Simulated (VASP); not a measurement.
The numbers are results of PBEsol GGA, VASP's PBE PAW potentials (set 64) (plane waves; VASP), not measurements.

VASP input:

POSCAR:
```
KCrF6
1
    3.6495250000     2.1070540000     2.3679930000
   -3.6495250000     2.1070540000     2.3679930000
    0.0000000000    -4.2141080000     2.3679930000
K Cr F
1 1 6
Direct
  0.0000000000   0.0000000000   0.0000000000
  0.5000000000   0.5000000000   0.5000000000
  0.5829800000   0.2642500000   0.2194200000
  0.4170200000   0.7357500000   0.7805800000
  0.2194200000   0.5829800000   0.2642500000
  0.7805800000   0.4170200000   0.7357500000
  0.2642500000   0.2194200000   0.5829800000
  0.7357500000   0.7805800000   0.4170200000
```

File KPOINTS:
```
kpoints
0
Gamma
  3 3 3
```

### INCAR
```
SYSTEM = KCrF6
PREC = Accurate; ENCUT = 400; LREAL = F
LASPH = T
EDIFF = 1E-6; NELM = 100; ALGO = Normal
LMAXMIX = 4
ISMEAR = -1; SIGMA = 0.02
GGA = PS
ISPIN = 2
ISIF = 2
LWAVE = F; LCHARG = F; LORBIT = 11
```

POTCAR, in this order: K_sv Cr_pv F (PBE.64 set). Program: vasp_std. The INCAR's line for the spin-polarised start is left out here.

Output

OUTCAR:
```
 ion  position               nearest neighbor table
   1  0.000  0.000  0.000-   7 2.79   8 2.79   5 2.79   6 2.79   3 2.79   4 2.79
   2  0.500  0.500  0.500-   7 1.77   8 1.77   3 1.77   4 1.77   5 1.77   6 1.77
   3  0.583  0.264  0.219-   2 1.77   1 2.79
   4  0.417  0.736  0.781-   2 1.77   1 2.79
   5  0.219  0.583  0.264-   2 1.77   1 2.79
   6  0.781  0.417  0.736-   2 1.77   1 2.79
   7  0.264  0.219  0.583-   2 1.77   1 2.79
   8  0.736  0.781  0.417-   2 1.77   1 2.79
  LATTYP: Found a trigonal (rhomboedric) cell.
 ALAT       =     4.8338490961
 COS(alpha) =    -0.1400303202
 Subroutine PRICEL returns:
 Original cell was already a primitive cell.
 Subroutine GETGRP returns: Found  6 space group operations
The static configuration has the point symmetry S_6 .
The dynamic configuration has the point symmetry S_6 .
The overall configuration has the point symmetry S_6 .
 Subroutine INISYM returns: Found  6 space group operations
 Subroutine IBZKPT returns following result:
 Found      6 irreducible k-points:

 Following reciprocal coordinates:
            Coordinates               Weight
  0.000000  0.000000  0.000000      1.000000
  0.333333  0.000000  0.000000      6.000000
  0.333333  0.333333  0.000000      6.000000
 -0.333333  0.333333  0.000000      6.000000
  0.333333  0.333333  0.333333      2.000000
 -0.333333  0.333333  0.333333      6.000000
   k-points           NKPTS =      6   k-points in BZ     NKDIM =      6   number of bands    NBANDS=     39
   number of dos      NEDOS =    301   number of ions     NIONS =      8
   total plane-waves  NPLWV =  32768
   dimension x,y,z NGX =    32 NGY =   32 NGZ =   32
   dimension x,y,z NGXF=    64 NGYF=   64 NGZF=   64
   ions per type =               1   1   6
   PREC   = accura    normal or accurate (medium, high low for compatibility)
   ISTART =      0    job   : 0-new  1-cont  2-samecut
   ICHARG =      2    charge: 1-file 2-atom 10-const
   ISPIN  =      2    spin polarized calculation?
   LNONCOLLINEAR =      F non collinear calculations
   LSORBIT =      F    spin-orbit coupling
   INIWAV =      1    electr: 0-lowe 1-rand  2-diag
   ENCUT  =  400.0 eV  29.40 Ry    5.42 a.u.   7.88  7.88  7.88*2*pi/ulx,y,z
   NELM   =    100;   NELMIN=  2; NELMDL= -5     # of ELM steps
   EDIFF  = 0.1E-05   stopping-criterion for ELM
   LREAL  =      F    real-space projection
   NLSPLINE    = F    spline interpolate recip. space projectors
   LMAXMIX     =    4 max onsite mixed and CHGCAR
   VOSKOWN=      0    Vosko Wilk Nusair interpolation
   EDIFFG = 0.1E-04   stopping-criterion for IOM
   NSW    =      0    number of steps for IOM
   NBLOCK =      1;   KBLOCK =      1    inner block; outer block
   IBRION =     -1    ionic relax: 0-MD 1-quasi-New 2-CG
   NFREE  =      0    steps in history (QN), initial steepest desc. (CG)
   ISIF   =      2    stress and relaxation
   ISYM   =      2    0-nonsym 1-usesym 2-fastsym
   TEIN   =    0.0    initial temperature
   TEBEG  =    0.0;   TEEND  =   0.0 temperature during run
   SMASS  =  -3.00    Nose mass-parameter (am)
   PSTRESS=    0.0 pullay stress
   NELECT =      63.0000    total number of electrons
   EFERMI =   0.00;   METHOD = LEGACY
   ISMEAR =    -1;   SIGMA  =   0.02  broadening in eV -4-tet -1-fermi 0-gaus
   IALGO  =     38    algorithm
   LDIAG  =      T    sub-space diagonalisation (order eigenvalues)
   IMIX   =      4    mixing-type and parameters
     AMIX     =   0.40;   BMIX     =  1.00
     AMIX_MAG =   1.60;   BMIX_MAG =  1.00
     AMIN     =   0.10
   GGA     = PS    functional components
   VOSKOWN =     0    Vosko Wilk Nusair interpolation
   LHFCALC =     F    Hartree Fock is set to
   LHFONE  =     F    Hartree Fock one center treatment
   AEXX    =    0.0000 exact exchange contribution
...
```

OSZICAR:
```
       N       E                     dE             d eps       ncg     rms          rms(c)
DAV:   1     0.578968338606E+03    0.57897E+03   -0.31753E+04   944   0.136E+03
DAV:   2    -0.147855820990E+02   -0.59375E+03   -0.57201E+03  1172   0.413E+02
DAV:   3    -0.543277539922E+02   -0.39542E+02   -0.39311E+02  1069   0.116E+02
DAV:   4    -0.552981914580E+02   -0.97044E+00   -0.96853E+00  1490   0.164E+01
DAV:   5    -0.553100438997E+02   -0.11852E-01   -0.11851E-01  1132   0.173E+00    0.423E+01
DAV:   6    -0.497834958259E+02    0.55265E+01   -0.58229E+01  1037   0.757E+01    0.400E+01
DAV:   7    -0.463304511180E+02    0.34530E+01   -0.49606E+01   960   0.855E+01    0.187E+01
DAV:   8    -0.432702013566E+02    0.30602E+01   -0.31730E+00  1156   0.188E+01    0.727E+00
DAV:   9    -0.430008604286E+02    0.26934E+00   -0.44057E-01  1214   0.551E+00    0.517E+00
DAV:  10    -0.430333421256E+02   -0.32482E-01   -0.82475E-02  1049   0.167E+00    0.548E+00
DAV:  11    -0.430190971548E+02    0.14245E-01   -0.88962E-03  1120   0.914E-01    0.555E+00
DAV:  12    -0.430003670185E+02    0.18730E-01   -0.33962E-03  1101   0.511E-01    0.446E+00
DAV:  13    -0.429702272067E+02    0.30140E-01   -0.39188E-02  1026   0.196E+00    0.185E+00
DAV:  14    -0.429753104907E+02   -0.50833E-02   -0.20549E-02  1083   0.102E+00    0.373E+00
DAV:  15    -0.429658654009E+02    0.94451E-02   -0.53655E-03  1041   0.839E-01    0.164E+00
DAV:  16    -0.429677533970E+02   -0.18880E-02   -0.53995E-03  1027   0.830E-01    0.243E-01
DAV:  17    -0.429677417362E+02    0.11661E-04   -0.13653E-03  1069   0.292E-01    0.175E-01
DAV:  18    -0.429677565580E+02   -0.14822E-04   -0.13178E-04  1102   0.102E-01    0.635E-02
DAV:  19    -0.429677897474E+02   -0.33189E-04   -0.34820E-05  1087   0.595E-02    0.343E-02
DAV:  20    -0.429677905096E+02   -0.76217E-06   -0.51253E-06  1112   0.182E-02
   1 F= -.42967791E+02 E0= -.42961377E+02  d E =-.128274E-01  mag=     1.0000
```

**OUTCAR**
```
------------------------ aborting loop because EDIFF is reached ----------------------------------------
  FORCE on cell =-STRESS in cart. coord.  units (eV):
  Direction    XX          YY          ZZ          XY          YZ          ZX
  --------------------------------------------------------------------------------------
  Total       -6.8819236     -6.8819220     -6.4349665      0.0000002     -0.0000000      0.0000000
  in kB     -100.9198866   -100.9198635    -94.3654903      0.0000037     -0.0000000      0.0000000
  external PRESSURE =     -98.7350801 kB  Pullay stress =       0.0000000 kB
  volume of cell :      109.26
      direct lattice vectors                 reciprocal lattice vectors
     3.649525000  2.107054000  2.367993000     0.137004131  0.079099381  0.140766182
    -3.649525000  2.107054000  2.367993000    -0.137004131  0.079099381  0.140766182
     0.000000000 -4.214108000  2.367993000     0.000000000 -0.158198762  0.140766182
 POSITION                                       TOTAL-FORCE (eV/Angst)
 -----------------------------------------------------------------------------------
      0.00000      0.00000      0.00000        -0.000000     -0.000000      0.000000
      0.00000      0.00000      3.55199        -0.000000     -0.000000      0.000000
      1.16321      0.86050      2.52582        -0.066733     -0.045358     -0.027481
     -1.16321     -0.86050      4.57816         0.066733      0.045358      0.027481
     -1.32682      0.57712      2.52582         0.072647     -0.035113     -0.027481
      1.32682     -0.57712      4.57816        -0.072647      0.035113      0.027481
      0.16361     -1.43762      2.52582        -0.005914      0.080471     -0.027481
     -0.16361      1.43762      4.57816         0.005914     -0.080471      0.027481
 -----------------------------------------------------------------------------------
    total drift:                                0.000000     -0.000000     -0.000000
  FREE ENERGIE OF THE ION-ELECTRON SYSTEM (eV)
  ---------------------------------------------------
  free  energy   TOTEN  =       -42.9677905096 eV

  energy  without entropy=      -42.9549630609  energy(sigma->0) =      -42.96137679

 total charge

# of ion       s       p       d       tot
------------------------------------------
    1        1.950   5.572   0.016   7.538
    2        0.429   6.626   4.016  11.071
    3        1.781   4.321   0.000   6.102
    4        1.781   4.321   0.000   6.102
    5        1.781   4.321   0.000   6.102
    6        1.781   4.321   0.000   6.102
    7        1.781   4.321   0.000   6.102
    8        1.781   4.321   0.000   6.102
--------------------------------------------------
tot         13.064  38.124   4.032  55.220

 magnetization (x)

# of ion       s       p       d       tot
------------------------------------------
    1        0.000   0.000   0.000   0.000
    2        0.005   0.011   0.982   0.998
    3        0.000  -0.005   0.000  -0.005
    4        0.000  -0.005   0.000  -0.005
    5        0.000  -0.005   0.000  -0.005
    6        0.000  -0.005   0.000  -0.005
    7        0.000  -0.005   0.000  -0.005
    8        0.000  -0.005   0.000  -0.005
--------------------------------------------------
tot          0.005  -0.018   0.982   0.969
```
(Selected blocks of OUTCAR.)

At this cut-off the stress carries a Pulay error, which pulls relaxed volumes low. The run has a spin-polarised start. Other spin orders were not tried in this run.

The structure comes from a computed database's KCrF6 entry (R-3); how it stands against other phases isn't given here. The cell was not relaxed at this level. The k-mesh is coarse (spacing up to 0.44 per Å, 2π included), so the numbers may not be converged in it.
